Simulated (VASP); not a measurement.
# Ba3In2Cl2O5 in VASP: further runs, part 2 of 2

VASP 6.6.1.

### 4 Single point, PBE

The input, INCAR:

```
ALGO = Fast
EDIFF = 1E-7
ENCUT = 520
GGA = PE
ISIF = 2
ISMEAR = 0
LASPH = T
LCHARG = F
LREAL = F
LWAVE = F
NBANDS = 62
NELM = 100
PREC = Accurate
SIGMA = 0.1
```

The input, KPOINTS:

```
k-points
0
Gamma
  4 4 1
```

The input, POSCAR:

```
Ba3In2Cl2O5
1.0
    4.1968300000      0.0000000000      0.0000000000
   -0.0455940000      4.1356290000      0.0000000000
    0.0000000000      0.0000000000     20.9510730000
Ba In Cl O
3 2 2 5
Direct
    1.0180063557      0.0451290481      0.5374336197
    0.4484865080      0.4405542664      0.1362029525
    0.9681615250     -0.0307423611      0.3480900477
    0.4447895775      0.5371373980      0.4344389903
    0.9368430351      0.9477772305      0.0499922367
    0.4608091453      0.4986762594      0.2950927621
    0.9093909394      0.9712500807      0.1920156070
    0.9439366180      0.5184348016      0.4312025451
    0.4174033713      1.0391935544      0.4224829440
    0.4238231776      0.9393083857      0.0595156630
    0.9948417238      0.4641968610      0.0623449214
    0.4541066556      0.5581092985      0.5509616620
```

Potentials or basis: VASP PAW PBE potentials, release 64 (Ba_sv, In_d, Cl, O).

Command:

```
cat potpaw_PBE.64/Ba_sv/POTCAR potpaw_PBE.64/In_d/POTCAR potpaw_PBE.64/Cl/POTCAR potpaw_PBE.64/O/POTCAR > POTCAR
mpirun -np 1 vasp_std > vasp.out
```

OUTCAR:

```text
EDIFF = 1E-7
   ENCUT = 520
   GGA = PE
   ISIF = 2
   ISMEAR = 0
   LASPH = T
   LREAL = F
   NELM = 100
   PREC = Accurate

 ion  position               nearest neighbor table
   1  0.018  0.045  0.537-  12 2.75  12 2.80   9 2.93   8 2.98  12 3.10   8 3.13  12 3.21   4 3.45
                             4 3.52   4 3.83   4 3.84   3 3.98
   2  0.448  0.441  0.136-  11 2.46  10 2.62  10 2.62  11 2.77   7 2.99   7 3.14   7 3.19   6 3.34
                             7 3.38   5 3.42   5 3.43   5 3.45   5 3.52
   3  0.968  0.969  0.348-   9 2.46   8 2.55   9 2.81   8 2.86   6 3.06   6 3.08   6 3.19   4 3.25
                             6 3.27   7 3.28   4 3.35   4 3.56   4 3.71   1 3.98
   4  0.445  0.537  0.434-   9 2.08   9 2.10   8 2.10   8 2.10  12 2.44   6 2.92   3 3.25   3 3.35
                             1 3.45   1 3.52   3 3.56   3 3.71   1 3.83   1 3.84
   5  0.937  0.948  0.050-  11 2.03  10 2.05  10 2.16  11 2.16   7 2.98   2 3.42   2 3.43   2 3.45
                             2 3.52
   6  0.461  0.499  0.295-   4 2.92   3 3.06   3 3.08   3 3.19   3 3.27   2 3.34
   7  0.909  0.971  0.192-   5 2.98   2 2.99   2 3.14   2 3.19   3 3.28   2 3.38
   8  0.944  0.518  0.431-   4 2.10   4 2.10   3 2.55   3 2.86   1 2.98   1 3.13
   9  0.417  0.039  0.422-   4 2.08   4 2.10   3 2.46   3 2.81   1 2.93
  10  0.424  0.939  0.060-   5 2.05   5 2.16   2 2.62   2 2.62
  11  0.995  0.464  0.062-   5 2.03   5 2.16   2 2.46   2 2.77
  12  0.454  0.558  0.551-   4 2.44   1 2.75   1 2.80   1 3.10   1 3.21

  Warning from LATTYP: Monoclinic adjustment (A1->A3, A2->A1, A3->A2)!
  LATTYP: Found a simple monoclinic cell.
 ALAT       =     4.1358803221
 B/A-ratio  =     5.0656864726
 C/A-ratio  =     1.0147368089
 COS(beta)  =    -0.0110240134

  Lattice vectors:

 A1 = (  -0.0455940000,   4.1356290000,   0.0000000000)
 A2 = (   0.0000000000,   0.0000000000,  20.9510730000)
 A3 = (   4.1968300000,   0.0000000000,   0.0000000000)

Analysis of symmetry for initial positions (statically):
=====================================================================
 Subroutine PRICEL returns:
 Original cell was already a primitive cell.

 Routine SETGRP: Setting up the symmetry group for a
[... 161 lines left out ...]
 maximum number of plane-waves:      9836
   NGX = 15   NGY = 15   NGZ = 77

 number of electron     100.0000013 magnetization

 Free energy of the ion-electron system (eV)
  ---------------------------------------------------
  ext. energy  EPLUGINS =         0.00000000
  ---------------------------------------------------
  free energy    TOTEN  =       -62.22688363 eV

  energy without entropy =      -62.22379367  energy(sigma->0) =      -62.22533865

 E-fermi :   1.0594     XC(G=0):  -6.6929

 val. band max:        0.9372809230   @ k =   0.5000   0.5000   0.0000
 cond. band min:       1.1579265887   @ k =   0.0000   0.0000   0.0000
 fundamental gap:      0.2206456657
 Fermi energy:         1.0593618879

 k-point     1 :       0.0000    0.0000    0.0000
  band No.  band energies     occupation
      1     -25.5103      2.00000
      2     -25.3784      2.00000
      3     -25.3361      2.00000
      4     -17.3818      2.00000
      5     -17.3023      2.00000
      6     -16.9469      2.00000
[... 639 lines left out ...]
     61       7.2439      0.00000
     62       8.1676      0.00000

------------------------ aborting loop because EDIFF is reached ----------------------------------------

  FORCE on cell =-STRESS in cart. coord.  units (eV):
  Direction    XX          YY          ZZ          XY          YZ          ZX
  --------------------------------------------------------------------------------------
  -------------------------------------------------------------------------------------
  Total       11.2844615     11.3055615      4.4768134      0.5214777     -2.5569447      1.7031322
  in kB       49.7189790     49.8119449     19.7246976      2.2976140    -11.2658172      7.5039466
  external PRESSURE =      39.7518738 kB  Pullay stress =       0.0000000 kB

 VOLUME and BASIS-vectors are now :
 -----------------------------------------------------------------------------
  energy-cutoff  :      520.00
  volume of cell :      363.64
      direct lattice vectors                 reciprocal lattice vectors
     4.196830000  0.000000000  0.000000000     0.238275079  0.002626907  0.000000000
    -0.045594000  4.135629000  0.000000000     0.000000000  0.241801187  0.000000000
     0.000000000  0.000000000 20.951073000     0.000000000  0.000000000  0.047730252

 POSITION                                       TOTAL-FORCE (eV/Angst)
 -----------------------------------------------------------------------------------
      0.07351      0.18664     11.25981        -0.177867     -0.053193      0.363561
      1.86214      1.82197      2.85360         0.039484      0.424733      0.899914
      4.01902      4.00849      7.29286        -0.943939      1.286403     -1.101900
      1.84222      2.22140      9.10196         0.670193     -0.242410      2.938962
      3.88856      3.91965      1.04739        -0.774053      0.923999     -0.800541
      1.91120      2.06234      6.18251        -0.074901     -0.284114     -0.189740
      3.77228      4.01673      4.02293         0.556160     -0.292984     -0.018158
      3.93790      2.14405      9.03416        -0.072854     -0.180181     -0.229579
      1.74998      0.16209      8.85147         0.716088     -0.507239      0.111879
      1.73589      3.88463      1.24692         1.592256      0.307043     -0.113094
      4.15402      1.91975      1.30619        -1.310630     -1.300679     -0.396503
      1.88036      2.30813     11.54324        -0.219937     -0.081379     -1.464800
 -----------------------------------------------------------------------------------
    total drift:                               -0.000176     -0.000125      0.000333

  FREE ENERGIE OF THE ION-ELECTRON SYSTEM (eV)
  ---------------------------------------------------
  free  energy   TOTEN  =       -62.2268836253 eV

  energy  without entropy=      -62.2237936731  energy(sigma->0) =      -62.22533865
```

stdout:

```text
POSCAR found type information on POSCAR BaInClO
 POSCAR found :  4 types and      12 ions
 scaLAPACK will be used
 LDA part: xc-table for (Slater+PW92), standard interpolation
 POSCAR, INCAR and KPOINTS ok, starting setup
 FFT: planning ... GRIDC
[... 17 lines left out ...]
WARNING in EDDRMM: call to ZHEGV failed, returncode =   8  4     46
 num prob RMM:  30    -0.622268833953E+02   -0.42336E-06   -0.29268E-06  1539   0.342E-03    0.968E-04
 num prob  num prob  num prob WARNING in EDDRMM: call to ZHEGV failed, returncode =   8  4     46
 num prob  num prob RMM:  32    -0.622268835843E+02   -0.96226E-07   -0.12420E-06  1068   0.187E-03    0.332E-04
 num prob  num prob WARNING in EDDRMM: call to ZHEGV failed, returncode =   8  4     47
 num prob  num prob  num prob  num prob  num prob  num prob  num prob  num prob RMM:  33    -0.622268836253E+02   -0.40962E-07   -0.52842E-07   974   0.162E-03
```

It took 13 min on 1 thread of Intel Xeon Platinum 8488C (Sapphire Rapids), shared host; peak memory 0.53 GiB.

Results:

```
Free energy            : -62.2269 eV
Largest force          : 3.024 eV/Å
Band gap on the k mesh : 0.22 eV, indirect (least direct gap 0.25 eV)
```

Forces in eV/Å, atoms in the order of the input:
```
Ba  -0.178 -0.053  0.364
Ba   0.039  0.425  0.900
Ba  -0.944  1.286 -1.102
In   0.670 -0.242  2.939
In  -0.774  0.924 -0.801
Cl  -0.075 -0.284 -0.190
Cl   0.556 -0.293 -0.018
O   -0.073 -0.180 -0.230
O    0.716 -0.507  0.112
O    1.592  0.307 -0.113
O   -1.311 -1.301 -0.397
O   -0.220 -0.081 -1.465
```

Caveat: spin-orbit coupling is left out, which moves the levels of the heavy elements.
